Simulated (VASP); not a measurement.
Computed with LDA (Ceperley-Alder, Perdew-Zunger), VASP's LDA PAW potentials (set 64) (plane waves; VASP 6.6.1).

A VASP calculation is set up with these files.

**INCAR**
```
# general
SYSTEM   =  Na2Te
PREC     =  Accurate
ENCUT    =  400
LREAL    =  .FALSE.
LASPH    =  .TRUE.

# electronic loop
EDIFF    =  1E-6
NELM     =  100
ALGO     =  Normal
LMAXMIX  =  4

# smearing
ISMEAR   =  0
SIGMA    =  0.05

# ions
IBRION   =  2
NSW      =  60
ISIF     =  3
EDIFFG   =  -0.02

# output
LWAVE    =  .FALSE.
LCHARG   =  .FALSE.
```

File POSCAR:
```
Na2Te
1
    0.0000000000     3.5552436960     3.5552436960
    3.5552436960     0.0000000000     3.5552436960
    3.5552436960     3.5552436960    -0.0000000000
Na Te
2 1
Direct
  0.2500000000   0.2500000000   0.2500000000
  0.7500000000   0.7500000000   0.7500000000
  0.0000000000   0.0000000000   0.0000000000
```

KPOINTS:
```
Automatic mesh
0
Gamma
5 5 5
0 0 0
```

POTCAR, in this order: Na_pv Te (LDA.64 set). Program: vasp_std.

Output of the run:

File OSZICAR:
```
       N       E                     dE             d eps       ncg     rms          rms(c)
DAV:   1     0.111812231359E+03    0.11181E+03   -0.89908E+03   288   0.110E+03
DAV:   2    -0.363342846358E+01   -0.11545E+03   -0.11438E+03   310   0.295E+02
DAV:   3    -0.974131348168E+01   -0.61079E+01   -0.60950E+01   334   0.755E+01
DAV:   4    -0.984454880493E+01   -0.10324E+00   -0.10320E+00   346   0.106E+01
DAV:   5    -0.984758192353E+01   -0.30331E-02   -0.30330E-02   342   0.175E+00    0.264E+00
DAV:   6    -0.954705890366E+01    0.30052E+00   -0.45502E-01   294   0.353E+00    0.163E+00
DAV:   7    -0.948964089052E+01    0.57418E-01   -0.22400E-01   304   0.210E+00    0.825E-01
DAV:   8    -0.948937086705E+01    0.27002E-03   -0.10280E-02   304   0.101E+00    0.134E-01
DAV:   9    -0.948914261245E+01    0.22825E-03   -0.90696E-04   346   0.327E-01    0.571E-02
DAV:  10    -0.948922950171E+01   -0.86889E-04   -0.13529E-04   292   0.127E-01    0.185E-02
DAV:  11    -0.948922730653E+01    0.21952E-05   -0.23734E-05   356   0.677E-02    0.428E-03
DAV:  12    -0.948922771638E+01   -0.40985E-06   -0.23800E-06   290   0.130E-02
   1 F= -.94892277E+01 E0= -.94892277E+01  d E =-.948923E+01
```

**OUTCAR**
```
------------------------ aborting loop because EDIFF is reached ----------------------------------------
  FORCE on cell =-STRESS in cart. coord.  units (eV):
  Direction    XX          YY          ZZ          XY          YZ          ZX
  --------------------------------------------------------------------------------------
  Total       -0.0492679     -0.0492679     -0.0492679      0.0000000     -0.0000000     -0.0000000
  in kB       -0.8782866     -0.8782866     -0.8782866      0.0000000     -0.0000000     -0.0000000
  external PRESSURE =      -0.8782866 kB  Pullay stress =       0.0000000 kB
  volume of cell :       89.87
      direct lattice vectors                 reciprocal lattice vectors
     0.000000000  3.555243696  3.555243696    -0.140637335  0.140637335  0.140637335
     3.555243696  0.000000000  3.555243696     0.140637335 -0.140637335  0.140637335
     3.555243696  3.555243696  0.000000000     0.140637335  0.140637335 -0.140637335
 POSITION                                       TOTAL-FORCE (eV/Angst)
 -----------------------------------------------------------------------------------
      1.77762      1.77762      1.77762         0.000000      0.000000      0.000000
      5.33287      5.33287      5.33287        -0.000000     -0.000000     -0.000000
      0.00000      0.00000      0.00000         0.000000      0.000000      0.000000
 -----------------------------------------------------------------------------------
    total drift:                                0.000000      0.000000      0.000000
  FREE ENERGIE OF THE ION-ELECTRON SYSTEM (eV)
  ---------------------------------------------------
  free  energy   TOTEN  =        -9.4892277164 eV

  energy  without entropy=       -9.4892277164  energy(sigma->0) =       -9.48922772

 reached required accuracy - stopping structural energy minimisation
```
(Selected blocks of OUTCAR.)

The structure comes from a computed database's Na2Te entry (Fm-3m); how it stands against other phases isn't given here. It was relaxed first, which changed the volume by -6 %. The start is the result of an earlier pass.
